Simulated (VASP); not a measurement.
VASP runs on Ga (atoms displaced from the space group 64 structure) share one base input (PBE GGA, plane waves, VASP's PBE PAW potentials (set 64)) and change the settings named in each case.

**KPOINTS**
```
Automatic mesh
0
Gamma
7 7 6
0 0 0
```

**POSCAR**
```
Ga
1
    2.2570970000    -3.7779720000     0.0000000000
    2.2570970000     3.7779720000     0.0000000000
    0.0000000000     0.0000000000     4.4722770000
Ga
4
Direct
  0.1549000000   0.8451000000   0.9190000000
  0.3451000000   0.6549000000   0.4190000000
  0.6549000000   0.3451000000   0.5810000000
  0.8549790000   0.1647790000   0.0810000000
```

**INCAR**
```
SYSTEM = Ga
PREC = Accurate; ENCUT = 400; LREAL = .FALSE.
LASPH = .TRUE.
EDIFF = 1E-6; NELM = 100; ALGO = Normal
LMAXMIX = 4
ISMEAR = 1; SIGMA = 0.1
GGA = PE
ISIF = 2
LWAVE = .FALSE.; LCHARG = .FALSE.
```

POTCAR, in this order: Ga_d (PBE.64 set). Program: vasp_std.

| change | E(σ→0) (eV/atom) | −TS (eV) |
|---|---|---|
| base run | -2.8856 | -0.0007 |
| ISMEAR = -1, SIGMA = 0.05 | -2.8857 | -0.0095 |
| SIGMA = 0.02 | -2.8855 | -0.0001 |
| ISMEAR = 2, SIGMA = 0.2 | -2.8857 | -0.0020 |
| ISMEAR = 0, SIGMA = 0.05 | -2.8856 | -0.0019 |
| ISMEAR = 2, SIGMA = 0.01 | -2.8855 | 0.0000 |
| ISMEAR = 2, SIGMA = 0.5 | -2.8860 | -0.0031 |
| ISMEAR = -5, SIGMA removed | -2.8867 | 0.0000 |
| ISMEAR = -4, SIGMA removed | (withheld) | 0.0000 |

**Question.** Complete the blanks.

**Answer.** 
- ISMEAR = -4, SIGMA removed, E(σ→0) (eV/atom): -2.8748

This value lies above the others because ISMEAR = -4 is the tetrahedron method without Blöchl's corrections, whose interpolation error in a metal is still large on this 7 × 7 × 6 mesh. It shrinks on denser meshes and is no property of Ga.

Left out are runs that ran out of time, are held back, or changed the cell or the kind of run, fixed moments of cells without a moment, rows past the twelfth, gaps on odd meshes, pressures of charged cells and columns that move by less than the noise.

The compound is Ga in the alpha structure. The cell was not relaxed at this level, it is distorted from the ideal structure.
